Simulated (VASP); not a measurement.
Wanted: the native input for a VASP 6.6.1 run.

```yaml
Task: single point
Functional: PBE
Potentials_or_basis: VASP PAW PBE potentials, release 64 (Li_sv, Br, Cs_sv)
Cutoff: 520 eV
k_mesh: 2 × 3 × 1, shifted
Occupations: fermi-dirac, width 0.1 eV
Spin: collinear spin, zero start
Starting_moments: "[0.0, 0.0, 0.0, 0.0, 0.0, 0.0, 0.0, 0.0] μB"
Dipole_correction: yes
Further_INCAR_settings: ALGO = Normal; EDIFF = 1e-06; NBANDS = 40
```

The structure of CsLiBr2 lies in POSCAR:

```
CsLiBr2
1.0
   -9.8072950000      0.0000000000      0.0000000000
    0.1627070000      7.5027250000      0.0000000000
    0.0000000000      0.0000000000    -18.3806206300
Li Br Cs
2 4 2
Direct
    0.9183250000      0.7708650000      0.4631092400
    0.6828260000      0.2264260000      0.5375564200
    0.7688540000      0.9983600000      0.4809801600
    0.7711080000      0.4599170000      0.5001391800
    0.4086490000      0.2729690000      0.5170392700
    0.1627770000      0.7626820000      0.4825777600
    0.0541770000      0.2428280000      0.5227190300
    0.4604010000      0.7339380000      0.4624435800
```

The cell was built by a generator and needn't be a form met in nature.

The input as run:

INCAR

```
SYSTEM = CsLiBr2
PREC = Accurate
ENCUT = 520
EDIFF = 1E-6
ISMEAR = -1
SIGMA = 0.1
LREAL = .False.
LASPH = .True.
NELM = 150
ALGO = Normal
ISIF = 2
LWAVE = .False.
LCHARG = .True.
ISPIN = 2
MAGMOM = 0 0 0 0 0 0 0 0
LORBIT = 11
LDIPOL = .True.
IDIPOL = 3
DIPOL = 0.5 0.5 0.496
GGA = PE
LELF = .True.
LVHAR = .True.
LVACPOTAV = .True.
NBANDS = 40
```

KPOINTS

```
Automatic mesh
0
Gamma
  2 3 1
  0.5 0 0
```

Potentials or basis: VASP PAW PBE potentials, release 64 (Li_sv, Br, Cs_sv).

Launch:

```sh
$ cat potpaw_PBE.64/Li_sv/POTCAR potpaw_PBE.64/Br/POTCAR potpaw_PBE.64/Cs_sv/POTCAR > POTCAR
$ mpirun -np 1 vasp_std > vasp.out
```

Results of the run:

| Property | Result |
| --- | --- |
| Largest force | 2.826 eV/Å |
| Band gap on the k mesh | 4.04 eV, direct |
| Net moment | 0.00 μB per cell |
| Valence electrons inside the program's atomic spheres | Li 2.06, 2.12; Br 4.96, 4.87, 4.92; Cs 6.58, 6.59 |
| Ionisation potential of the upper face | 5.32 eV |

Caveat: spin-orbit coupling is left out, which moves the levels of the heavy elements.

It took 13 min on 1 thread of Intel(R) Xeon(R) Platinum 8488C (Sapphire Rapids), on a shared host, peak memory 1.6 GiB.
